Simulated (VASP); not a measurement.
Output of a VASP run:

### OSZICAR
```
       N       E                     dE             d eps       ncg     rms          rms(c)
DAV:   1     0.182441688443E+03    0.18244E+03   -0.90583E+03  8998   0.377E+02
DAV:   2     0.333462288884E+00   -0.18211E+03   -0.16277E+03 10196   0.136E+02
DAV:   3    -0.975804258314E+01   -0.10092E+02   -0.99743E+01 10448   0.350E+01
DAV:   4    -0.981667989050E+01   -0.58637E-01   -0.58619E-01 10129   0.274E+00
DAV:   5    -0.981699677955E+01   -0.31689E-03   -0.31688E-03 10180   0.180E-01    0.101E+01
DAV:   6    -0.930264367459E+01    0.51435E+00   -0.29726E-01 11166   0.517E+00    0.799E+00
DAV:   7    -0.925120179502E+01    0.51442E-01   -0.12183E-01 10424   0.134E+00    0.325E+00
DAV:   8    -0.924537171565E+01    0.58301E-02   -0.26776E-02  9975   0.917E-01    0.607E-01
DAV:   9    -0.924518700494E+01    0.18471E-03   -0.16298E-03 10376   0.274E-01    0.249E-01
DAV:  10    -0.924514277815E+01    0.44227E-04   -0.23722E-04 10010   0.743E-02    0.701E-02
DAV:  11    -0.924514323383E+01   -0.45567E-06   -0.11624E-05 10015   0.146E-02    0.229E-02
DAV:  12    -0.924514388255E+01   -0.64873E-06   -0.11283E-06 10002   0.532E-03    0.181E-02
DAV:  13    -0.924514360497E+01    0.27758E-06   -0.30261E-07  9874   0.257E-03    0.313E-03
DAV:  14    -0.924514361565E+01   -0.10679E-07   -0.56210E-08  6435   0.797E-04
   1 F= -.92451436E+01 E0= -.92451436E+01  d E =-.509573E-24
 imaginary and real dielectric function
```

**OUTCAR**
```
------------------------ aborting loop because EDIFF is reached ----------------------------------------
  FORCE on cell =-STRESS in cart. coord.  units (eV):
  Direction    XX          YY          ZZ          XY          YZ          ZX
  --------------------------------------------------------------------------------------
  Total        0.0161268      0.0161268     -0.0194986      0.0000000     -0.0000000      0.0000000
  in kB        0.3748587      0.3748587     -0.4532347      0.0000000     -0.0000000      0.0000000
  external PRESSURE =       0.0988276 kB  Pullay stress =       0.0000000 kB
  volume of cell :       68.93
      direct lattice vectors                 reciprocal lattice vectors
     1.882406938  1.086808498  5.615297717     0.265617381  0.153354260  0.059361641
    -1.882406938  1.086808498  5.615297717    -0.265617381  0.153354260  0.059361641
     0.000000000 -2.173616100  5.615297731     0.000000000 -0.306708519  0.059361665
  FREE ENERGIE OF THE ION-ELECTRON SYSTEM (eV)
  ---------------------------------------------------
  free  energy   TOTEN  =        -9.2451436157 eV

  energy  without entropy=       -9.2451436157  energy(sigma->0) =       -9.24514362

 plasma frequency squared (from intraband transitions) (eV^2)
  --------------------------------------------------------------------------------------
       0.000       0.000       0.000
       0.000       0.000       0.000
       0.000       0.000       0.000

 plasma frequency squared (from interband transitions, int dw w eps(2)(w)) (eV^2)
  --------------------------------------------------------------------------------------
     372.993       0.000       0.000       0.000      -0.000      -0.000
       0.000       0.000     372.993       0.000       0.000       0.000
       0.000       0.000       0.000      -0.000     372.120       0.000
```
(Selected blocks of OUTCAR.)

File POSCAR:
```
CdCl2
1
    1.8824069381     1.0868084983     5.6152977168
   -1.8824069381     1.0868084983     5.6152977168
    0.0000000000    -2.1736161001     5.6152977310
Cd Cl
1 2
Direct
  0.0000000000   0.0000000000   0.0000000000
  0.7511705117   0.7511705117   0.7511705117
  0.2488294883   0.2488294883   0.2488294883
```

**Question.** Write an INCAR and KPOINTS that could have produced this output.

**Answer.** One answer among several that fit: the input of the run itself, LDA (Ceperley-Alder, Perdew-Zunger), plane waves, VASP's LDA PAW potentials (set 64).

**INCAR**
```
# general
SYSTEM =CdCl2
PREC   =Accurate
ENCUT  =400
LREAL  =.FALSE.
LASPH  =.TRUE.   # aspherical one-centre terms
NBANDS =51

# electronic loop
EDIFF  =1E-7   # SCF stop (eV)
NELM   =100   # most electronic steps
ALGO   =Normal   # blocked Davidson
LMAXMIX=4

# smearing
ISMEAR =0   # Gaussian
SIGMA  =0.01   # width (eV)

# output
LWAVE  =.FALSE.
LCHARG =.FALSE.
NEDOS  =1001   # DOS grid

# other
LOPTICS=.TRUE.
CSHIFT =0.1
```

KPOINTS:
```
Automatic mesh
0
Gamma
9 9 9
0 0 0
```

POTCAR, in this order: Cd Cl (LDA.64 set). Program: vasp_std.

The structure comes from a computed database's CdCl2 entry (R-3m); how it stands against other phases isn't given here. It was relaxed first, which changed the volume by -12 %.
